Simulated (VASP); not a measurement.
# BiBrO (P4/nmm) in VASP: single point with r2SCAN

Aim: the single point of BiBrO with r2SCAN.

Program: VASP 6.6.1. These are calculated values, not measurements. Logs are shortened: lines on timing, memory, paths and dates and some standing lists are left out, and cuts for length are marked.

## 1. The cell of the first run

It takes space group P4/nmm (No. 129, tetragonal). The conventional cell has a = 3.926 Å, b = 3.926 Å, c = 8.528 Å, α = 90.00°, β = 90.00°, γ = 90.00°. Bi (site symmetry 4mm) has 4 O at 2.33 Å and 4 Br at 3.19 Å within 3.2 Å. Within 3.1 Å of O (site symmetry -4m2) lie 4 Bi at 2.33 Å and 4 O at 2.78 Å. Br (site symmetry 4mm) has 5 Bi at 3.19 to 4.08 Å and 4 O at 3.44 Å and 8 Br at 3.93 to 3.99 Å within 4.2 Å.

## 2. Single point, r2SCAN

POSCAR

```
BiBrO
1.0
    3.9258827453      0.0000000000      0.0000000000
    0.0000000000      3.9258827453      0.0000000000
    0.0000000000      0.0000000000      8.5283979319
Bi O Br
2 2 2
Direct
    0.0000000000      0.5000000000      0.1462312228
    0.5000000000      0.0000000000      0.8537687772
    0.0000000000      0.0000000000      0.0000000000
    0.5000000000      0.5000000000      0.0000000000
    0.0000000000      0.5000000000      0.6683246755
    0.5000000000      0.0000000000      0.3316753245
```

INCAR.step1

```
SYSTEM = BiBrO
PREC = Accurate
ENCUT = 660
ISMEAR = -1
SIGMA = 0.1
LREAL = .FALSE.
LASPH = .TRUE.
NELM = 120
NBANDS = 37
GGA = PE
ALGO = Normal
EDIFF = 1E-5
LWAVE = .TRUE.
LCHARG = .FALSE.
GGA_COMPAT = .FALSE.
```

INCAR.step2

```
SYSTEM = BiBrO
PREC = Accurate
ENCUT = 660
EDIFF = 1E-6
ISMEAR = -1
SIGMA = 0.1
LREAL = .FALSE.
LASPH = .TRUE.
NELM = 120
ALGO = Normal
ISIF = 2
LWAVE = .FALSE.
LCHARG = .FALSE.
METAGGA = R2SCAN
LMIXTAU = .TRUE.
NBANDS = 37
ISTART = 1
GGA_COMPAT = .FALSE.
```

KPOINTS

```
regular mesh
0
G
  7 7 3
  0 0 0
```

Potentials or basis: VASP PAW PBE potentials, release 64 (Bi_d, O, Br).

Command:

```
$ cat potpaw_PBE.64/Bi_d/POTCAR potpaw_PBE.64/O/POTCAR potpaw_PBE.64/Br/POTCAR > POTCAR
$ cp INCAR.step1 INCAR
$ mpirun -np 1 vasp_std > vasp.out
$ cp INCAR.step2 INCAR
$ mpirun -np 1 vasp_std > vasp.out
```

OUTCAR:

```text
SYSTEM = BiBrO
   PREC = Accurate
   ENCUT = 660
   EDIFF = 1E-6
   ISMEAR = -1
   LREAL = .FALSE.
   LASPH = .TRUE.
   NELM = 120
   ISIF = 2
   METAGGA = R2SCAN
   ISTART = 1

 ion  position               nearest neighbor table
   1  0.000  0.500  0.146-   3 2.33   4 2.33   3 2.33   4 2.33   6 3.19   6 3.19   6 3.19   6 3.19
                             2 3.73   2 3.73   2 3.73   2 3.73
   2  0.500  0.000  0.854-   3 2.33   4 2.33   4 2.33   3 2.33   5 3.19   5 3.19   5 3.19   5 3.19
                             1 3.73   1 3.73   1 3.73   1 3.73
   3  0.000  0.000  0.000-   1 2.33   2 2.33   1 2.33   2 2.33
   4  0.500  0.500  0.000-   1 2.33   2 2.33   2 2.33   1 2.33
   5  0.000  0.500  0.668-   2 3.19   2 3.19   2 3.19   2 3.19
   6  0.500  0.000  0.332-   1 3.19   1 3.19   1 3.19   1 3.19

  LATTYP: Found a simple tetragonal cell.
 ALAT       =     3.9258827453
 C/A-ratio  =     2.1723516685

  Lattice vectors:

 A1 = (   3.9258827453,   0.0000000000,   0.0000000000)
 A2 = (   0.0000000000,   3.9258827453,   0.0000000000)
 A3 = (   0.0000000000,   0.0000000000,   8.5283979319)

Analysis of symmetry for initial positions (statically):
=====================================================================
 Subroutine PRICEL returns:
 Original cell was already a primitive cell.

 Routine SETGRP: Setting up the symmetry group for a
 simple tetragonal supercell.

 Subroutine GETGRP returns: Found 16 space group operations
 (whereof  8 operations were pure point group operations)
 out of a pool of 16 trial point group operations.

The static configuration has the point symmetry D_2d.
 The point group associated with its full space group is D_4h.

Analysis of symmetry for dynamics (positions and initial velocities):
=====================================================================
 Subroutine PRICEL returns:
 Original cell was already a primitive cell.

 Routine SETGRP: Setting up the symmetry group for a
 simple tetragonal supercell.

 Subroutine GETGRP returns: Found 16 space group operations
 (whereof  8 operations were pure point group operations)
 out of a pool of 16 trial point group operations.

The dynamic configuration has the point symmetry D_2d.
 The point group associated with its full space group is D_4h.

 Subroutine INISYM returns: Found 16 space group operations
 (whereof  8 operations are pure point group operations),
 and found     1 'primitive' translations

----------------------------------------------------------------------------------------

                                     Primitive cell

  volume of cell :     131.4444

  direct lattice vectors                    reciprocal lattice vectors
     3.925882745  0.000000000  0.000000000     0.254719783  0.000000000  0.000000000
     0.000000000  3.925882745  0.000000000     0.000000000  0.254719783  0.000000000
     0.000000000  0.000000000  8.528397932     0.000000000  0.000000000  0.117255317

  length of vectors
     3.925882745  3.925882745  8.528397932     0.254719783  0.254719783  0.117255317

  position of ions in fractional coordinates (direct lattice)
     0.000000000  0.500000000  0.146231223
     0.500000000  0.000000000  0.853768777
     0.000000000  0.000000000  0.000000000
     0.500000000  0.500000000  0.000000000
     0.000000000  0.500000000  0.668324676
     0.500000000  0.000000000  0.331675324

  ion indices of the primitive-cell ions
   primitive index   ion index
                 1           1
                 2           2
                 3           3
                 4           4
                 5           5
                 6           6

----------------------------------------------------------------------------------------

 KPOINTS: regular mesh

Automatic generation of k-mesh.
 Grid dimensions read from file:
 generate k-points for:    7    7    3

 Generating k-lattice:

  Cartesian coordinates                     Fractional coordinates (reciprocal lattice)
     0.036388540  0.000000000  0.000000000     0.142857143  0.000000000  0.000000000
     0.000000000  0.036388540  0.000000000     0.000000000  0.142857143  0.000000000
     0.000000000  0.000000000  0.039085106     0.000000000  0.000000000  0.333333333

  Length of vectors
     0.036388540  0.036388540  0.039085106

  Shift w.r.t. Gamma in fractional coordinates (k-lattice)
     0.000000000  0.000000000  0.000000000

 Subroutine IBZKPT returns following result:
 ===========================================

 Found     20 irreducible k-points:

 Following reciprocal coordinates:
            Coordinates               Weight
  0.000000  0.000000  0.000000      1.000000
  0.142857  0.000000  0.000000      4.000000
  0.285714  0.000000  0.000000      4.000000
  0.428571  0.000000  0.000000      4.000000
  0.142857  0.142857  0.000000      4.000000
  0.285714  0.142857  0.000000      8.000000
[... 12 lines left out ...]
  0.428571  0.285714  0.333333     16.000000
  0.428571  0.428571  0.333333      8.000000
   k-points           NKPTS =     20   k-points in BZ     NKDIM =     20   number of bands    NBANDS=     37
   number of dos      NEDOS =    301   number of ions     NIONS =      6
   total plane-waves  NPLWV =  93312
   dimension x,y,z NGX =    36 NGY =   36 NGZ =   72
   dimension x,y,z NGXF=    72 NGYF=   72 NGZF=  144
   ions per type =               2   2   2
   NGX,Y,Z   is equivalent  to a cutoff of  15.24, 15.24, 14.04 a.u.
   NGXF,Y,Z  is equivalent  to a cutoff of  30.49, 30.49, 28.07 a.u.
 SYSTEM =  BiBrO
   PREC   = accura    normal or accurate (medium, high low for compatibility)
   ISTART =      1    job   : 0-new  1-cont  2-samecut
   ICHARG =      0    charge: 1-file 2-atom 10-const
   ISPIN  =      1    spin polarized calculation?
   LNONCOLLINEAR =      F non collinear calculations
   LSORBIT =      F    spin-orbit coupling
   LASPH  =      T    aspherical Exc in radial PAW
   ENCUT  =  660.0 eV  48.51 Ry    6.96 a.u.   8.22  8.22 17.86*2*pi/ulx,y,z
   NELM   =    120;   NELMIN=  2; NELMDL=  0     # of ELM steps
   EDIFF  = 0.1E-05   stopping-criterion for ELM
   LREAL  =      F    real-space projection
   EDIFFG = 0.1E-04   stopping-criterion for IOM
   NSW    =      0    number of steps for IOM
   IBRION =     -1    ionic relax: 0-MD 1-quasi-New 2-CG
   NFREE  =      0    steps in history (QN), initial steepest desc. (CG)
   ISIF   =      2    stress and relaxation
   ISYM   =      2    0-nonsym 1-usesym 2-fastsym
   POTIM  = 0.5000    time-step for ionic-motion
   TEBEG  =    0.0;   TEEND  =   0.0 temperature during run
   PSTRESS=    0.0 pullay stress
   NELECT =      56.0000    total number of electrons
   NUPDOWN=      -1.0000    fix difference up-down
   EMIN   =  10.00;   EMAX   =-10.00  energy-range for DOS
   EFERMI =   0.00;   METHOD = LEGACY
   ISMEAR =    -1;   SIGMA  =   0.10  broadening in eV -4-tet -1-fermi 0-gaus
   EFERMI_NEDOS =   21; number of points for ismear=-14 and -15
   IALGO  =     38    algorithm
   IMIX   =      4    mixing-type and parameters
     AMIX     =   0.40;   BMIX     =  1.00
     AMIX_MAG =   1.60;   BMIX_MAG =  1.00
  volume/ion in A,a.u.               =      21.91       147.84
  Fermi-wavevector in a.u.,A,eV,Ry     =   1.231847  2.327853 20.646124  1.517447
  Thomas-Fermi vector in A             =   2.366641
   LORBIT       =      0    0 simple, 1 ext, 2 COOP (PROOUT), +10 PAW based schemes
   METAGGA = R2SCAN    functional components
   LHFCALC =     F    Hartree Fock is set to
   AEXX    =    0.0000 exact exchange contribution
   IVDW    =     0    specifies the selected vdW correction
   LEPSILON=     F    determine dielectric tensor
   LRPA    =     F    only Hartree local field effects (RPA)
 non-spin polarized calculation
  energy-cutoff  :      660.00
  volume of cell :      131.44
 maximum number of plane-waves:      5103
 NGX is ok and might be reduce to    36
   NGX = 17   NGY = 17   NGZ = 35

 number of electron      56.0000011 magnetization

 Free energy of the ion-electron system (eV)
  ---------------------------------------------------
  ext. energy  EPLUGINS =         0.00000000
  ---------------------------------------------------
  free energy    TOTEN  =      -162.96821076 eV

  energy without entropy =     -162.96821018  energy(sigma->0) =     -162.96821047

 E-fermi :   4.6824     XC(G=0): -10.2147

 val. band max:        3.2058349999   @ k =   0.4286   0.0000   0.3333
 cond. band min:       5.8878651126   @ k =   0.0000   0.0000   0.3333
 fundamental gap:      2.6820301127
 Fermi energy:         4.6823783184

 k-point     1 :       0.0000    0.0000    0.0000
  band No.  band energies     occupation
      1     -19.6766      2.00000
      2     -19.4431      2.00000
      3     -19.4431      2.00000
      4     -19.4319      2.00000
      5     -19.4315      2.00000
      6     -19.4009      2.00000
[... 29 lines left out ...]
     36      12.1415      0.00000
     37      12.1474      0.00000

 k-point     2 :       0.1429    0.0000    0.0000
  band No.  band energies     occupation
      1     -19.6697      2.00000
      2     -19.4420      2.00000
      3     -19.4414      2.00000
      4     -19.4313      2.00000
      5     -19.4239      2.00000
      6     -19.4057      2.00000
[... 29 lines left out ...]
     36      12.2998      0.00000
     37      12.5909      0.00000

 k-point     3 :       0.2857    0.0000    0.0000
  band No.  band energies     occupation
      1     -19.6518      2.00000
      2     -19.4913      2.00000
      3     -19.4369      2.00000
      4     -19.4368      2.00000
      5     -19.4124      2.00000
      6     -19.4077      2.00000
[... 29 lines left out ...]
     36      13.0473      0.00000
     37      13.2205      0.00000

 k-point     4 :       0.4286    0.0000    0.0000
  band No.  band energies     occupation
      1     -19.6210      2.00000
      2     -19.5671      2.00000
      3     -19.4304      2.00000
      4     -19.4282      2.00000
      5     -19.4211      2.00000
      6     -19.4191      2.00000
[... 29 lines left out ...]
     36      12.5474      0.00000
     37      13.0664      0.00000
[... 523 lines left out ...]
      1     -19.6523      2.00000
      2     -19.5661      2.00000
      3     -19.4238      2.00000
      4     -19.4104      2.00000
      5     -19.3985      2.00000
      6     -19.3935      2.00000
[... 29 lines left out ...]
     36      13.3430      0.00000
     37      14.0313      0.00000

 k-point    19 :       0.4286    0.2857    0.3333
  band No.  band energies     occupation
      1     -19.6450      2.00000
      2     -19.6164      2.00000
      3     -19.4162      2.00000
      4     -19.4076      2.00000
      5     -19.3967      2.00000
      6     -19.3910      2.00000
[... 29 lines left out ...]
     36      13.3508      0.00000
     37      14.0604      0.00000

 k-point    20 :       0.4286    0.4286    0.3333
  band No.  band energies     occupation
      1     -19.6565      2.00000
      2     -19.6470      2.00000
      3     -19.4137      2.00000
      4     -19.4109      2.00000
      5     -19.3759      2.00000
      6     -19.3747      2.00000
[... 29 lines left out ...]
     36      13.4919      0.00000
     37      14.5189      0.00000

------------------------ aborting loop because EDIFF is reached ----------------------------------------

  FORCE on cell =-STRESS in cart. coord.  units (eV):
  Direction    XX          YY          ZZ          XY          YZ          ZX
  --------------------------------------------------------------------------------------
  -------------------------------------------------------------------------------------
  Total        0.1783176      0.1783176      0.1472700      0.0000000     -0.0000000      0.0000000
  in kB        2.1735148      2.1735148      1.7950759      0.0000000     -0.0000000      0.0000000
  external PRESSURE =       2.0473685 kB  Pullay stress =       0.0000000 kB

 VOLUME and BASIS-vectors are now :
 -----------------------------------------------------------------------------
  energy-cutoff  :      660.00
  volume of cell :      131.44
      direct lattice vectors                 reciprocal lattice vectors
     3.925882745  0.000000000  0.000000000     0.254719783  0.000000000  0.000000000
     0.000000000  3.925882745  0.000000000     0.000000000  0.254719783  0.000000000
     0.000000000  0.000000000  8.528397932     0.000000000  0.000000000  0.117255317

 POSITION                                       TOTAL-FORCE (eV/Angst)
 -----------------------------------------------------------------------------------
      0.00000      1.96294      1.24712        -0.000000      0.000000      0.088532
      1.96294      0.00000      7.28128        -0.000000      0.000000     -0.088532
      0.00000      0.00000      0.00000        -0.000000      0.000000      0.000000
      1.96294      1.96294      0.00000         0.000000     -0.000000      0.000000
      0.00000      1.96294      5.69974        -0.000000      0.000000     -0.002252
      1.96294      0.00000      2.82866        -0.000000      0.000000      0.002252
 -----------------------------------------------------------------------------------
    total drift:                                0.000000      0.000000      0.000000

  FREE ENERGIE OF THE ION-ELECTRON SYSTEM (eV)
  ---------------------------------------------------
  free  energy   TOTEN  =      -162.9682107567 eV

  energy  without entropy=     -162.9682101770  energy(sigma->0) =     -162.96821047
```

It took 8.8 min on 1 thread of Intel Xeon 8481C, shared host; peak memory 0.4 GiB.

Results:

| Quantity | Value |
| --- | --- |
| Free energy | -162.9682 eV |
| Pressure | 0.2 GPa |
| Largest force | 0.089 eV/Å |
| Band gap on the k mesh | 2.68 eV (least direct gap 2.98 eV) |

Forces on the atoms (eV/Å):
```
Bi   0.000  0.000  0.089
Bi   0.000  0.000 -0.089
O    0.000  0.000  0.000
O    0.000  0.000  0.000
Br   0.000  0.000 -0.002
Br   0.000  0.000  0.002
```

Caveat: the PAW data sets were made with another functional, which shifts forces and pressure a little; spin-orbit coupling is left out, which moves the levels of the heavy elements.
